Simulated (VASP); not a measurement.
# A VASP study of GdPIr (vdW-DF-cx): structure first, properties next, part 2 of 6

What structure does GdPIr take at this level, and what are its properties? The cell is invented: it takes the structure of a Materials Project entry for GdPPt (space group 187 there), with some of its atoms replaced by other elements, volume scaled by an estimate. It may not be a known or stable phase.

VASP 6.6.1, plane waves and PAW; the level of theory is named at each step.

So far: Starting point; Rough relaxation of the start cell.

## Step 3: Relaxing cell and atoms (vdW-DF-cx)

Level of this step: vdW-DF-cx, spin-polarised from a ferromagnetic start; plane waves and PAW (Ir, Gd, P); invented cell (VASP).

Properties are meant for the cell that this level of theory prefers, so cell and atoms are relaxed first (ISIF = 3) until forces and stress are small; EDIFFG sets the threshold.

INCAR

```
SYSTEM = GdPIr
PREC = Accurate
ENCUT = 450
EDIFF = 1E-06
NELM = 100
ISMEAR = -1
SIGMA = 0.05
LREAL = .FALSE.
ALGO = Normal
GGA = CX
AGGAC = 0
LUSE_VDW = .TRUE.
LASPH = .TRUE.
NBANDS = 23
ISPIN = 2
MAGMOM = 0.6 7 0
LMAXMIX = 6
LORBIT = 11
LWAVE = .FALSE.
LCHARG = .FALSE.
IBRION = 2
NSW = 60
ISIF = 3
EDIFFG = -0.01
```

POSCAR

```
GdPIr
1.0
    4.0731975087     -0.0000000014      0.0000000000
   -2.0365982567      3.5274922543      0.0000000000
    0.0000000000      0.0000000000      3.9163157909
Ir Gd P
1 1 1
Direct
    0.3333333300      0.6666666700      0.5000000000
    0.0000000000      0.0000000000      0.0000000000
    0.6666666700      0.3333333300      0.5000000000
```

KPOINTS

```
Automatic mesh
0
Gamma
8 8 7
0 0 0
```

Potentials, in the order of the species: Ir, Gd and P (PBE family, release 64).

Run with:

```bash
$ mpirun -np 1 vasp_std
```

The program printed:

```text
[banner, memory and clock lines left out]
running    1 mpi-ranks, on    1 nodes
 distrk:  each k-point on    1 cores,    1 groups
 distr:  one band on    1 cores,    1 groups

 POSCAR found type information on POSCAR IrGdP
 POSCAR found :  3 types and       3 ions
 [... a notice as in an earlier step ...]

 [... a notice as in an earlier step ...]

 LDA part: xc-table for (Slater+PW92), standard interpolation
 POSCAR, INCAR and KPOINTS ok, starting setup
 FFT: planning ... GRIDC
 FFT: planning ... GRID_SOFT
 FFT: planning ... GRID
 WAVECAR not read
 entering main loop
       N       E                     dE             d eps       ncg     rms          rms(c)
DAV:   1     0.182884521520E+03    0.18288E+03   -0.11397E+04  5195   0.594E+03
DAV:   2     0.860293102995E+01   -0.17428E+03   -0.14740E+03  5213   0.536E+02
DAV:   3    -0.174212555754E+02   -0.26024E+02   -0.25167E+02  5606   0.140E+02
DAV:   4    -0.202989750501E+02   -0.28777E+01   -0.28571E+01  7123   0.362E+01
DAV:   5    -0.205735228766E+02   -0.27455E+00   -0.27412E+00  6783   0.108E+01    0.467E+01
DAV:   6    -0.192119738244E+02    0.13615E+01   -0.18454E+01  5064   0.201E+02    0.997E+01
DAV:   7    -0.207583076291E+02   -0.15463E+01   -0.20604E+00  6348   0.187E+01    0.775E+01
DAV:   8    -0.221071458171E+02   -0.13488E+01   -0.10839E+00  5320   0.324E+01    0.395E+01
DAV:   9    -0.223315841353E+02   -0.22444E+00   -0.17427E+00  6072   0.610E+01    0.853E+00
DAV:  10    -0.222307651046E+02    0.10082E+00   -0.47796E-01  6705   0.376E+01    0.407E+00
DAV:  11    -0.222404542777E+02   -0.96892E-02   -0.98968E-02  6385   0.224E+00    0.560E+00
DAV:  12    -0.222407605661E+02   -0.30629E-03   -0.96036E-03  7211   0.131E+00    0.513E+00
DAV:  13    -0.222413304404E+02   -0.56987E-03   -0.30178E-03  7128   0.633E-01    0.304E+00
DAV:  14    -0.222414636790E+02   -0.13324E-03   -0.90369E-04  5997   0.152E+00    0.175E+00
DAV:  15    -0.222411467852E+02    0.31689E-03   -0.49155E-04  7164   0.412E-01    0.134E+00
DAV:  16    -0.222408373787E+02    0.30941E-03   -0.60019E-04  6395   0.997E-01    0.797E-01
DAV:  17    -0.222407466817E+02    0.90697E-04   -0.59131E-04  7290   0.658E-01    0.403E-01
DAV:  18    -0.222407549471E+02   -0.82654E-05   -0.21585E-04  7000   0.300E-01    0.291E-01
DAV:  19    -0.222407504733E+02    0.44738E-05   -0.33792E-05  6940   0.140E-01    0.127E-01
DAV:  20    -0.222407477864E+02    0.26869E-05   -0.16323E-05  6372   0.329E-02    0.450E-02
DAV:  21    -0.222407476013E+02    0.18507E-06   -0.97545E-07  3436   0.175E-02
   1 F= -.22240748E+02 E0= -.22233648E+02  d E =-.222407E+02  mag=     6.9744
 curvature:   0.00 expect dE= 0.000E+00 dE for cont linesearch  0.000E+00
 trial: gam= 0.00000 g(F)=  0.139E-43 g(S)=  0.278E-02 ort = 0.000E+00 (trialstep = 0.100E+01)
 search vector abs. value=  0.278E-02
 bond charge predicted
       N       E                     dE             d eps       ncg     rms          rms(c)
DAV:   1    -0.222929278024E+02   -0.52180E-01   -0.62459E-01  5875   0.375E+01    0.106E+01
DAV:   2    -0.222455989624E+02    0.47329E-01   -0.30248E-01  5167   0.342E+01    0.113E+01
DAV:   3    -0.222400363644E+02    0.55626E-02   -0.37229E-02  6037   0.961E+00    0.194E+00
DAV:   4    -0.222405818940E+02   -0.54553E-03   -0.80849E-03  6476   0.293E+00    0.282E+00
DAV:   5    -0.222402776948E+02    0.30420E-03   -0.11442E-03  6656   0.703E-01    0.205E+00
DAV:   6    -0.222398317166E+02    0.44598E-03   -0.78937E-04  5504   0.158E+00    0.851E-01
DAV:   7    -0.222397562370E+02    0.75480E-04   -0.84490E-04  6990   0.901E-01    0.425E-01
DAV:   8    -0.222397782531E+02   -0.22016E-04   -0.18388E-04  6874   0.194E-01    0.270E-01
DAV:   9    -0.222397808846E+02   -0.26314E-05   -0.26900E-05  6856   0.684E-02    0.121E-01
DAV:  10    -0.222397789489E+02    0.19357E-05   -0.35488E-06  4942   0.127E-01    0.126E-01
DAV:  11    -0.222397820554E+02   -0.31065E-05   -0.38887E-06  5111   0.440E-02    0.179E-02
DAV:  12    -0.222397818976E+02    0.15780E-06   -0.96537E-07  3402   0.372E-02
   2 F= -.22239782E+02 E0= -.22232519E+02  d E =0.965704E-03  mag=     6.9758
[... from here on, the cycles between the ionic steps are left out ...]
   3 F= -.22241251E+02 E0= -.22234093E+02  d E =-.503219E-03  mag=     6.9749
   4 F= -.22241253E+02 E0= -.22234094E+02  d E =-.505471E-03  mag=     6.9749
   5 F= -.22240878E+02 E0= -.22233667E+02  d E =-.130763E-03  mag=     6.9753
   6 F= -.22241252E+02 E0= -.22234094E+02  d E =-.504755E-03  mag=     6.9747
   7 F= -.22241168E+02 E0= -.22233978E+02  d E =-.419921E-03  mag=     6.9758
   8 F= -.22241230E+02 E0= -.22234060E+02  d E =-.482499E-03  mag=     6.9749
   9 F= -.22241249E+02 E0= -.22234088E+02  d E =-.501245E-03  mag=     6.9746
  10 F= -.22241222E+02 E0= -.22233989E+02  d E =0.269532E-04  mag=     6.9750
  11 F= -.22241301E+02 E0= -.22234097E+02  d E =-.526526E-04  mag=     6.9754
  12 F= -.22241284E+02 E0= -.22234100E+02  d E =-.356351E-04  mag=     6.9754
  13 F= -.22241277E+02 E0= -.22234098E+02  d E =-.280037E-04  mag=     6.9753
  14 F= -.22241268E+02 E0= -.22234093E+02  d E =-.189096E-04  mag=     6.9753
  15 F= -.22241254E+02 E0= -.22234090E+02  d E =-.555481E-05  mag=     6.9749
  16 F= -.22241258E+02 E0= -.22234092E+02  d E =-.914771E-05  mag=     6.9749
  17 F= -.22241259E+02 E0= -.22234093E+02  d E =-.105514E-04  mag=     6.9749
  18 F= -.22241324E+02 E0= -.22234098E+02  d E =-.647881E-04  mag=     6.9752
  19 F= -.22241366E+02 E0= -.22234014E+02  d E =-.106858E-03  mag=     6.9758
  20 F= -.22241372E+02 E0= -.22234049E+02  d E =-.112612E-03  mag=     6.9758
  21 F= -.22241355E+02 E0= -.22234083E+02  d E =-.957098E-04  mag=     6.9754
  22 F= -.22241361E+02 E0= -.22234076E+02  d E =-.101688E-03  mag=     6.9754
  23 F= -.22241366E+02 E0= -.22234066E+02  d E =-.106396E-03  mag=     6.9755
  24 F= -.22241367E+02 E0= -.22234058E+02  d E =-.107212E-03  mag=     6.9755
  25 F= -.22241367E+02 E0= -.22234054E+02  d E =-.107792E-03  mag=     6.9755
 curvature:  -0.08 expect dE=-0.633E-05 dE for cont linesearch -0.163E-05
 ZBRENT: accuracy reached
 trial: gam= 0.30822 g(F)=  0.274E-44 g(S)=  0.842E-04 ort = 0.459E-04 (trialstep = 0.740E+00)
 search vector abs. value=  0.122E-03
 bond charge predicted
       N       E                     dE             d eps       ncg     rms          rms(c)
DAV:   1    -0.222416517620E+02   -0.28463E-03   -0.61335E-03  5541   0.548E+00    0.766E-01
DAV:   2    -0.222414967530E+02    0.15501E-03   -0.20977E-03  5786   0.263E+00    0.882E-01
DAV:   3    -0.222414326953E+02    0.64058E-04   -0.27229E-04  6324   0.746E-01    0.126E-01
DAV:   4    -0.222414005835E+02    0.32112E-04   -0.58101E-05  6917   0.286E-01    0.834E-02
DAV:   5    -0.222413937808E+02    0.68027E-05   -0.18288E-05  6846   0.144E-01    0.897E-02
DAV:   6    -0.222413883419E+02    0.54389E-05   -0.48669E-06  5249   0.131E-01    0.427E-02
DAV:   7    -0.222413868392E+02    0.15027E-05   -0.36211E-06  5266   0.729E-02    0.255E-02
DAV:   8    -0.222413866066E+02    0.23260E-06   -0.13678E-06  3579   0.268E-02
  26 F= -.22241387E+02 E0= -.22234005E+02  d E =-.194174E-04  mag=     6.9761
 trial-energy change:   -0.000019  1 .order   -0.000030   -0.000073    0.000013
 step:   0.5127(harm=  0.6311)  dis= 0.00000  next Energy=   -22.241389 (dE=-0.217E-04)
 reached required accuracy - stopping structural energy minimisation
```

It took 17 min on 1 MPI rank of AMD EPYC 9R45, shared host; peak memory 0.41 GiB.

OUTCAR, selected parts (step 3):

```text
  LATTYP: Found a hexagonal cell.
 ALAT       =     4.0731975087
 C/A-ratio  =     0.9614843824

The static configuration has the point symmetry D_3h.

 Found     40 irreducible k-points:

   k-points           NKPTS =     40   k-points in BZ     NKDIM =     40   number of bands    NBANDS=     23

   dimension x,y,z NGX =    28 NGY =   28 NGZ =   28
   dimension x,y,z NGXF=    56 NGYF=   56 NGZF=   56

   ENCUT  =  450.0 eV  33.07 Ry    5.75 a.u.   7.05  7.05  6.77*2*pi/ulx,y,z

   NELECT =      32.0000    total number of electrons

 E-fermi :   6.4767

 spin component 1
 k-point     1 :       0.0000    0.0000    0.0000
  band No.  band energies     occupation
    ...
     14       2.5382      1.00000
     15       2.6734      1.00000
     16       4.3886      1.00000
     17       4.3886      1.00000
     18       5.1561      1.00000
     19       6.5312      0.25199
     20       7.1143      0.00000
     21       7.1143      0.00000
     22       9.8988      0.00000
     23       9.8988      0.00000

 k-point     2 :       0.1250   -0.0000    0.0000
  band No.  band energies     occupation
    ...
     15       2.7796      1.00000
     16       4.0975      1.00000
     17       4.2854      1.00000
     18       5.2748      1.00000
     19       6.3281      0.95138
     20       7.1319      0.00000
     21       7.2537      0.00000
     22       9.7893      0.00000
     23      10.0824      0.00000

 k-point     3 :       0.2500   -0.0000    0.0000
  band No.  band energies     occupation
    ...
     15       2.9921      1.00000
     16       3.4812      1.00000
     17       4.0513      1.00000
     18       5.3425      1.00000
     19       5.7417      1.00000
     20       6.9623      0.00006
     21       7.4321      0.00000
     22      10.0208      0.00000
     23      10.4101      0.00000

 k-point     4 :       0.3750   -0.0000    0.0000
  band No.  band energies     occupation
    ...
     16       3.0985      1.00000
     17       3.8310      1.00000
     18       4.1589      1.00000
     19       6.3834      0.86609
     20       6.4122      0.78440
     21       7.5965      0.00000
     22      10.3338      0.00000
     23      10.4786      0.00000

Total vdW correction in eV:      4.7302493

  Total        0.0151958      0.0151958      0.0082815      0.0000000      0.0000000      0.0000000
  in kB        0.4337983      0.4337982      0.2364143      0.0000001      0.0000000      0.0000000
  external PRESSURE =       0.3680036 kB  Pullay stress =       0.0000000 kB

  energy-cutoff  :      450.00
  volume of cell :       56.12
      direct lattice vectors                 reciprocal lattice vectors
     4.062649248 -0.000000003 -0.000000000     0.246144803  0.142111744  0.000000000
    -2.031324129  3.518357195  0.000000000     0.000000000  0.284223558  0.000000000
     0.000000000 -0.000000000  3.926420028    -0.000000000 -0.000000000  0.254684927

 POSITION                                       TOTAL-FORCE (eV/Angst)
 -----------------------------------------------------------------------------------
      0.00000      2.34557      1.96321         0.000000      0.000000      0.000000
      4.06265     -0.00000     -0.00000         0.000000     -0.000000      0.000000
      2.03132      1.17279      1.96321        -0.000000      0.000000     -0.000000
 -----------------------------------------------------------------------------------
    total drift:                               -0.000001     -0.000002     -0.000000

  FREE ENERGIE OF THE ION-ELECTRON SYSTEM (eV)
  ---------------------------------------------------
  free  energy   TOTEN  =       -22.2413866066 eV

  energy  without entropy=      -22.2266229420  energy(sigma->0) =      -22.23400477

Total vdW correction in eV:      4.7302459

 total charge
# of ion       s       p       d       f       tot
--------------------------------------------------
    1        0.722   0.598   7.288   0.000   8.608
    2        2.027   5.607   0.518   7.045  15.198
    3        0.999   1.464   0.000   0.000   2.463
--------------------------------------------------
tot          3.748   7.670   7.806   7.045  26.269

 magnetization (x)
# of ion       s       p       d       f       tot
--------------------------------------------------
    1       -0.007   0.011   0.000   0.000   0.004
    2       -0.003  -0.071   0.061   6.760   6.747
    3       -0.005  -0.012   0.000   0.000  -0.017
--------------------------------------------------
tot         -0.015  -0.072   0.061   6.760   6.734

[... 2 parts as in an earlier step ...]

[... 11 further parts left out ...]
```

CONTCAR:

```
GdPIr
   1.00000000000000
     4.0626492480073964   -0.0000000028783707   -0.0000000000000000
    -2.0313241289258968    3.5183571953589987    0.0000000000000000
     0.0000000000000000   -0.0000000000000000    3.9264200279566781
  Ir              Gd              P
     1     1     1
Direct
     0.3333333300000021    0.6666666699999979    0.5000000000000000
     1.0000000000000000    0.0000000000000000    0.0000000000000000
     0.6666666699999979    0.3333333300000021    0.5000000000000000
```

The cell holds one magnetic atom, so no antiferromagnetic order fits into it. The k-mesh is coarse for a metal. Without U or exact exchange the f electrons of Gd come out too delocalised, which can shrink the cell and pin f bands at the Fermi level. The PAW data sets were made with PBE, which is usual practice but a small mismatch for other functionals. The run keeps the 12 symmetry operations of its start, so it cannot find a distortion of lower symmetry.

The steps of the relaxation (22 of 26):

| step | energy less that of the first step (eV) | largest force (eV/Å) | pressure (GPa) | volume (Å³) |
| --- | --- | --- | --- | --- |
| 1 | 0.0000 | 0.0000 | -0.61 | 56.27 |
| 2 | 0.0010 | 0.0000 | 1.21 | 55.69 |
| 3 | -0.0005 | 0.0000 | 0.06 | 56.06 |
| 5 | -0.0001 | 0.0000 | 0.63 | 55.87 |
| 6 | -0.0005 | 0.0000 | 0.04 | 56.05 |
| 7 | -0.0004 | 0.0000 | 0.11 | 55.96 |
| 8 | -0.0005 | 0.0000 | 0.25 | 56.01 |
| 9 | -0.0005 | 0.0000 | 0.20 | 56.04 |
| 11 | -0.0006 | 0.0000 | -0.32 | 56.12 |
| 12 | -0.0005 | 0.0000 | -0.14 | 56.07 |
| 13 | -0.0005 | 0.0000 | -0.10 | 56.06 |
| 14 | -0.0005 | 0.0000 | -0.06 | 56.05 |
| 15 | -0.0005 | 0.0000 | 0.11 | 56.05 |
| 16 | -0.0005 | 0.0000 | 0.11 | 56.05 |
| 18 | -0.0006 | 0.0000 | 0.01 | 56.09 |
| 19 | -0.0006 | 0.0000 | -0.16 | 56.18 |
| 20 | -0.0006 | 0.0000 | -0.20 | 56.16 |
| 21 | -0.0006 | 0.0000 | -0.07 | 56.12 |
| 22 | -0.0006 | 0.0000 | -0.02 | 56.13 |
| 24 | -0.0006 | 0.0000 | -0.05 | 56.15 |
| 25 | -0.0006 | 0.0000 | -0.06 | 56.15 |
| 26 | -0.0006 | 0.0000 | 0.04 | 56.12 |

| conventional cell, symmetrised | before | after | change |
| --- | --- | --- | --- |
| a (Å) | 4.073 | 4.063 | -0.3 % |
| b (Å) | 4.073 | 4.063 | -0.3 % |
| c (Å) | 3.916 | 3.926 | +0.3 % |
| volume (Å³/atom) | 18.76 | 18.71 | -0.3 % |

Final coordinates:

```cif
data_structure
_symmetry_space_group_name_H-M 'P 1'
_symmetry_Int_Tables_number 1
_cell_length_a 4.0626
_cell_length_b 4.0626
_cell_length_c 3.9264
_cell_angle_alpha 90.000
_cell_angle_beta 90.000
_cell_angle_gamma 120.000
_cell_volume 56.12
loop_
_atom_site_label
_atom_site_type_symbol
_atom_site_fract_x
_atom_site_fract_y
_atom_site_fract_z
_atom_site_occupancy
Ir1 Ir 0.33333 0.66667 0.50000 1
Gd2 Gd 0.00000 0.00000 0.00000 1
P3 P 0.66667 0.33333 0.50000 1
```

This step gave:

```yaml
electrons: 32
bands: 23
irreducible_k_points: 40
symmetry_operations: 12
free_energy_toten: -22.24 eV
energy_at_zero_smearing: -22.23 eV
fermi_energy: 6.477 eV
pressure: 0.03680 GPa
moment_of_the_cell_from_the_last_line_of_the_log: 6.976 μB
metallic: yes
scf_cycles_over_all_ionic_steps: 175
```

Spin moment in the PAW sphere by atom:

| atom | spin moment in the PAW sphere (μB) |
| --- | --- |
| Ir1 | 0.00 |
| Gd2 | 6.75 |
| P3 | -0.02 |

It ends with forces that vanish by symmetry and a pressure of 0.04 GPa.

(Part 2 of 6 ends here.)

[Lines on the potential files, build, host, timing and source positions are cut from VASP's logs without a mark.]

[Logs are printed without paths, hosts, clocks, repeated set-up lines and the standing remarks that a program may print on its own settings, such as how far it seeks lower states.]

[Hosts, paths, dates, database ids (printed as entryN), source tags and the programs' standing remarks are cut or masked in the printed files.]

[A measured line is paired with the nearest computed mode of its activity, which favours agreement.]

[In band tables of VASP the shares of atoms and orbitals are scaled to a sum of 1 inside the atoms' spheres.]
